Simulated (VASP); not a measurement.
# LaPdPb (P-62m) in VASP: single point with PBEsol

Aim: the single point of LaPdPb with PBEsol.

Program: VASP 6.6.1. These are calculated values, not measurements. Logs are shortened: lines on timing, memory, paths and dates and some standing lists are left out, and cuts for length are marked.

## Step 1: The cell of the first run

The structure is hexagonal, space group P-62m (No. 189). Conventional cell: a = 7.987 Å, b = 7.987 Å, c = 4.683 Å, α = 90.00°, β = 90.00°, γ = 120.00°. Pb (site symmetry m2m) has 4 Pd at 2.97 to 3.16 Å and 2 Pb at 3.17 Å and 6 La at 3.65 to 3.74 Å within 3.9 Å. La (site symmetry m2m) has 5 Pd at 3.35 to 3.36 Å and 6 Pb at 3.65 to 3.74 Å and 4 La at 4.14 Å within 4.4 Å. Within 4.2 Å of Pd (site symmetry -6) lie 3 Pb at 3.16 Å and 6 La at 3.35 Å. Pd (site symmetry -62m) has 6 Pb at 2.97 Å and 3 La at 3.36 Å within 3.9 Å.

## Step 2: Single point, PBEsol

Contents of INCAR:

```
PREC = Accurate
ENCUT = 500
EDIFF = 1E-6
ISMEAR = -1
SIGMA = 0.011
LREAL = F
LASPH = T
NELM = 200
ALGO = Normal
ISIF = 2
LWAVE = F
LCHARG = F
GGA = PS
NBANDS = 62
GGA_COMPAT = F
LMAXMIX = 6
```

Contents of KPOINTS:

```
regular mesh
0
Gamma
  3 3 4
```

Contents of POSCAR:

```
LaPdPb
1.0
    3.9934680000      6.9168890000      0.0000000000
   -3.9934680000      6.9168890000      0.0000000000
    0.0000000000      0.0000000000      4.6826650000
Pb La Pd
3 3 3
Direct
    0.2288000000      0.7712000000      0.5000000000
    0.7712000000      0.0000000000      0.5000000000
    0.0000000000      0.2288000000      0.5000000000
    0.5792000000      0.4208000000      0.0000000000
    0.4208000000      0.0000000000      0.0000000000
    0.0000000000      0.5792000000      0.0000000000
    0.3333300000      0.3333400000      0.5000000000
    0.6666700000      0.6666600000      0.5000000000
    0.0000000000      0.0000000000      0.0000000000
```

Potentials or basis: VASP PAW PBE potentials, release 64 (Pb_d, La, Pd).

Started as:

```console
$ cat potpaw_PBE.64/Pb_d/POTCAR potpaw_PBE.64/La/POTCAR potpaw_PBE.64/Pd/POTCAR > POTCAR
$ mpirun -np 1 vasp_std > vasp.out
```

OUTCAR:

```text
PREC = Accurate
   ENCUT = 500
   EDIFF = 1E-6
   ISMEAR = -1
   LREAL = F
   LASPH = T
   NELM = 200
   ISIF = 2
   GGA = PS

 ion  position               nearest neighbor table
   1  0.229  0.771  0.500-   9 2.97   9 2.97   7 3.16   8 3.16   2 3.17   3 3.17   4 3.65   4 3.65
                             6 3.74   5 3.74   6 3.74   5 3.74
   2  0.771  0.000  0.500-   9 2.97   9 2.97   8 3.16   7 3.16   3 3.17   1 3.17   5 3.65   5 3.65
                             4 3.74   4 3.74   6 3.74   6 3.74
   3  0.000  0.229  0.500-   9 2.97   9 2.97   8 3.16   7 3.16   2 3.17   1 3.17   6 3.65   6 3.65
                             4 3.74   4 3.74   5 3.74   5 3.74
   4  0.579  0.421  0.000-   8 3.35   8 3.35   7 3.35   7 3.35   9 3.36   1 3.65   1 3.65   2 3.74
                             3 3.74   2 3.74   3 3.74
   5  0.421  0.000  0.000-   7 3.35   7 3.35   8 3.35   8 3.35   9 3.36   2 3.65   2 3.65   1 3.74
                             1 3.74   3 3.74   3 3.74
   6  0.000  0.579  0.000-   7 3.35   7 3.35   8 3.35   8 3.35   9 3.36   3 3.65   3 3.65   1 3.74
                             1 3.74   2 3.74   2 3.74
   7  0.333  0.333  0.500-   1 3.16   3 3.16   2 3.16   6 3.35   6 3.35   4 3.35   4 3.35   5 3.35
                             5 3.35
   8  0.667  0.667  0.500-   3 3.16   1 3.16   2 3.16   4 3.35   4 3.35   6 3.35   6 3.35   5 3.35
                             5 3.35
   9  0.000  0.000  0.000-   2 2.97   3 2.97   2 2.97   3 2.97   1 2.97   1 2.97   6 3.36   5 3.36
                             4 3.36

  LATTYP: Found a hexagonal cell.
 ALAT       =     7.9869355892
 C/A-ratio  =     0.5862905676

  Lattice vectors:

 A1 = (   3.9934680000,  -6.9168890000,   0.0000000000)
 A2 = (   3.9934680000,   6.9168890000,   0.0000000000)
 A3 = (   0.0000000000,   0.0000000000,   4.6826650000)

Analysis of symmetry for initial positions (statically):
=====================================================================
 Subroutine PRICEL returns:
 Original cell was already a primitive cell.

 Routine SETGRP: Setting up the symmetry group for a
 hexagonal supercell.

 Subroutine GETGRP returns: Found  4 space group operations
 (whereof  4 operations were pure point group operations)
 out of a pool of 24 trial point group operations.

The static configuration has the point symmetry C_2v.

Analysis of symmetry for dynamics (positions and initial velocities):
=====================================================================
 Subroutine PRICEL returns:
 Original cell was already a primitive cell.

 Routine SETGRP: Setting up the symmetry group for a
 hexagonal supercell.

 Subroutine GETGRP returns: Found  4 space group operations
 (whereof  4 operations were pure point group operations)
 out of a pool of 24 trial point group operations.

The dynamic configuration has the point symmetry C_2v.

 Subroutine INISYM returns: Found  4 space group operations
 (whereof  4 operations are pure point group operations),
 and found     1 'primitive' translations

----------------------------------------------------------------------------------------

                                     Primitive cell

  volume of cell :     258.6927

  direct lattice vectors                    reciprocal lattice vectors
     3.993468000  6.916889000  0.000000000     0.125204459  0.072286833  0.000000000
    -3.993468000  6.916889000  0.000000000    -0.125204459  0.072286833  0.000000000
     0.000000000  0.000000000  4.682665000     0.000000000  0.000000000  0.213553607

  length of vectors
     7.986935589  7.986935589  4.682665000     0.144573659  0.144573659  0.213553607

  position of ions in fractional coordinates (direct lattice)
     0.228800000  0.771200000  0.500000000
     0.771200000  0.000000000  0.500000000
     0.000000000  0.228800000  0.500000000
     0.579200000  0.420800000  0.000000000
     0.420800000  0.000000000  0.000000000
     0.000000000  0.579200000  0.000000000
     0.333330000  0.333340000  0.500000000
     0.666670000  0.666660000  0.500000000
     0.000000000  0.000000000  0.000000000

  ion indices of the primitive-cell ions
   primitive index   ion index
                 1           1
                 2           2
                 3           3
                 4           4
                 5           5
                 6           6
                 7           7
                 8           8
                 9           9

----------------------------------------------------------------------------------------

 KPOINTS: regular mesh

Automatic generation of k-mesh.
 Grid dimensions read from file:
 generate k-points for:    3    3    4

 Generating k-lattice:

  Cartesian coordinates                     Fractional coordinates (reciprocal lattice)
     0.041734820  0.024095611  0.000000000     0.333333333  0.000000000  0.000000000
    -0.041734820  0.024095611  0.000000000     0.000000000  0.333333333  0.000000000
     0.000000000  0.000000000  0.053388402     0.000000000  0.000000000  0.250000000

  Length of vectors
     0.048191220  0.048191220  0.053388402

  Shift w.r.t. Gamma in fractional coordinates (k-lattice)
     0.000000000  0.000000000  0.000000000

 Subroutine IBZKPT returns following result:
 ===========================================

 Found     12 irreducible k-points:

 Following reciprocal coordinates:
            Coordinates               Weight
  0.000000  0.000000  0.000000      1.000000
  0.333333 -0.000000  0.000000      4.000000
 -0.000000  0.333333  0.000000      2.000000
 -0.333333  0.333333  0.000000      2.000000
  0.000000  0.000000  0.250000      2.000000
  0.333333 -0.000000  0.250000      8.000000
 -0.000000  0.333333  0.250000      4.000000
 -0.333333  0.333333  0.250000      4.000000
  0.000000  0.000000  0.500000      1.000000
  0.333333 -0.000000  0.500000      4.000000
 -0.000000  0.333333  0.500000      2.000000
 -0.333333  0.333333  0.500000      2.000000
   k-points           NKPTS =     12   k-points in BZ     NKDIM =     12   number of bands    NBANDS=     62
   number of dos      NEDOS =    301   number of ions     NIONS =      9
   total plane-waves  NPLWV = 129600
   dimension x,y,z NGX =    60 NGY =   60 NGZ =   36
   dimension x,y,z NGXF=   120 NGYF=  120 NGZF=   72
   ions per type =               3   3   3
   NGX,Y,Z   is equivalent  to a cutoff of  12.49, 12.49, 12.78 a.u.
   NGXF,Y,Z  is equivalent  to a cutoff of  24.98, 24.98, 25.56 a.u.
 SYSTEM =  unknown system
   PREC   = accura    normal or accurate (medium, high low for compatibility)
   ISTART =      0    job   : 0-new  1-cont  2-samecut
   ICHARG =      2    charge: 1-file 2-atom 10-const
   ISPIN  =      1    spin polarized calculation?
   LNONCOLLINEAR =      F non collinear calculations
   LSORBIT =      F    spin-orbit coupling
   LASPH  =      T    aspherical Exc in radial PAW
   ENCUT  =  500.0 eV  36.75 Ry    6.06 a.u.  14.56 14.56  8.54*2*pi/ulx,y,z
   NELM   =    200;   NELMIN=  2; NELMDL= -5     # of ELM steps
   EDIFF  = 0.1E-05   stopping-criterion for ELM
   LREAL  =      F    real-space projection
   EDIFFG = 0.1E-04   stopping-criterion for IOM
   NSW    =      0    number of steps for IOM
   IBRION =     -1    ionic relax: 0-MD 1-quasi-New 2-CG
   NFREE  =      0    steps in history (QN), initial steepest desc. (CG)
   ISIF   =      2    stress and relaxation
   ISYM   =      2    0-nonsym 1-usesym 2-fastsym
   POTIM  = 0.5000    time-step for ionic-motion
   TEBEG  =    0.0;   TEEND  =   0.0 temperature during run
   PSTRESS=    0.0 pullay stress
   NELECT =     105.0000    total number of electrons
   NUPDOWN=      -1.0000    fix difference up-down
   EMIN   =  10.00;   EMAX   =-10.00  energy-range for DOS
   EFERMI =   0.00;   METHOD = LEGACY
   ISMEAR =    -1;   SIGMA  =   0.01  broadening in eV -4-tet -1-fermi 0-gaus
   EFERMI_NEDOS =   21; number of points for ismear=-14 and -15
   IALGO  =     38    algorithm
   IMIX   =      4    mixing-type and parameters
     AMIX     =   0.40;   BMIX     =  1.00
     AMIX_MAG =   1.60;   BMIX_MAG =  1.00
  volume/ion in A,a.u.               =      28.74       193.97
  Fermi-wavevector in a.u.,A,eV,Ry     =   1.212113  2.290562 19.989935  1.469219
  Thomas-Fermi vector in A             =   2.347608
   LORBIT       =      0    0 simple, 1 ext, 2 COOP (PROOUT), +10 PAW based schemes
   GGA     = PS    functional components
   LHFCALC =     F    Hartree Fock is set to
   AEXX    =    0.0000 exact exchange contribution
   IVDW    =     0    specifies the selected vdW correction
   LEPSILON=     F    determine dielectric tensor
   LRPA    =     F    only Hartree local field effects (RPA)
 non-spin polarized calculation
  energy-cutoff  :      500.00
  volume of cell :      258.69
 maximum number of plane-waves:      6635
 NGX is ok and might be reduce to    60
   NGX = 29   NGY = 29   NGZ = 17

 number of electron     105.0000005 magnetization

 Free energy of the ion-electron system (eV)
  ---------------------------------------------------
  ext. energy  EPLUGINS =         0.00000000
  ---------------------------------------------------
  free energy    TOTEN  =       -50.95407935 eV

  energy without entropy =      -50.95229583  energy(sigma->0) =      -50.95318759

 E-fermi :   7.3959     XC(G=0): -10.3618

 val. band max:        7.3467821932   @ k =   0.0000   0.0000   0.2500
 cond. band min:       7.4104838867   @ k =  -0.3333   0.3333   0.2500
 fundamental gap:      0.0637016935
 Fermi energy:         7.3959445209

 k-point     1 :       0.0000    0.0000    0.0000
  band No.  band energies     occupation
      1     -25.8708      2.00000
      2     -25.8415      2.00000
      3     -25.8415      2.00000
      4      -9.7223      2.00000
      5      -9.6379      2.00000
      6      -9.6379      2.00000
[... 54 lines left out ...]
     61       8.7409      0.00000
     62       8.7516      0.00000

 k-point     2 :       0.3333   -0.0000    0.0000
  band No.  band energies     occupation
      1     -25.8646      2.00000
      2     -25.8477      2.00000
      3     -25.8416      2.00000
      4      -9.7028      2.00000
      5      -9.6302      2.00000
      6      -9.5627      2.00000
[... 649 lines left out ...]
      6      -9.6273      2.00000
[... 54 lines left out ...]
     61       8.8497      0.00000
     62       8.8802      0.00000

------------------------ aborting loop because EDIFF is reached ----------------------------------------

  FORCE on cell =-STRESS in cart. coord.  units (eV):
  Direction    XX          YY          ZZ          XY          YZ          ZX
  --------------------------------------------------------------------------------------
  -------------------------------------------------------------------------------------
  Total      -12.0189362    -12.0190211    -18.8466193     -0.0000750      0.0000000      0.0000000
  in kB      -74.4376256    -74.4381517   -116.7239406     -0.0004645      0.0000000      0.0000000
  external PRESSURE =     -88.5332393 kB  Pullay stress =       0.0000000 kB

 VOLUME and BASIS-vectors are now :
 -----------------------------------------------------------------------------
  energy-cutoff  :      500.00
  volume of cell :      258.69
      direct lattice vectors                 reciprocal lattice vectors
     3.993468000  6.916889000  0.000000000     0.125204459  0.072286833  0.000000000
    -3.993468000  6.916889000  0.000000000    -0.125204459  0.072286833  0.000000000
     0.000000000  0.000000000  4.682665000     0.000000000  0.000000000  0.213553607

 POSITION                                       TOTAL-FORCE (eV/Angst)
 -----------------------------------------------------------------------------------
     -2.16606      6.91689      2.34133         1.180271      0.000078      0.000000
      3.07976      5.33430      2.34133        -0.590165     -1.022196      0.000000
     -0.91371      1.58258      2.34133        -0.590068      1.022183      0.000000
      0.63257      6.91689      0.00000         0.041333      0.000060      0.000000
      1.68045      2.91063      0.00000        -0.020722     -0.035892      0.000000
     -2.31302      4.00626      0.00000        -0.020615      0.035826      0.000000
     -0.00004      4.61128      2.34133         0.000046     -0.000080      0.000000
      0.00004      9.22250      2.34133        -0.000092     -0.000001      0.000000
      0.00000      0.00000      0.00000         0.000013      0.000023      0.000000
 -----------------------------------------------------------------------------------
    total drift:                                0.000091      0.000157     -0.000000

  FREE ENERGIE OF THE ION-ELECTRON SYSTEM (eV)
  ---------------------------------------------------
  free  energy   TOTEN  =       -50.9540793527 eV

  energy  without entropy=      -50.9522958314  energy(sigma->0) =      -50.95318759
```

Run time: 5.1 min. Hardware: 1 thread of Intel Xeon Platinum 8375C at 2.90GHz (Ice Lake), shared host; peak memory 0.45 GiB.

What came out:

```
Free energy            : -50.9541 eV
Pressure               : -8.9 GPa
Largest force          : 1.180 eV/Å
Band gap on the k mesh : zero (an odd number of electrons rules out a gap without spin polarisation)
```

Forces in eV/Å, atoms in the order of the input:
```
Pb   1.180  0.000  0.000
Pb  -0.590 -1.022  0.000
Pb  -0.590  1.022  0.000
La   0.041  0.000  0.000
La  -0.021 -0.036  0.000
La  -0.021  0.036  0.000
Pd   0.000  0.000  0.000
Pd   0.000  0.000  0.000
Pd   0.000  0.000  0.000
```

Caveat: the cell stands under tension; the PAW data sets were made with another functional, which shifts forces and pressure a little; spin-orbit coupling is left out, which moves the levels of the heavy elements.

The gap in the log of VASP goes by the Fermi energy; the results here count the filled bands.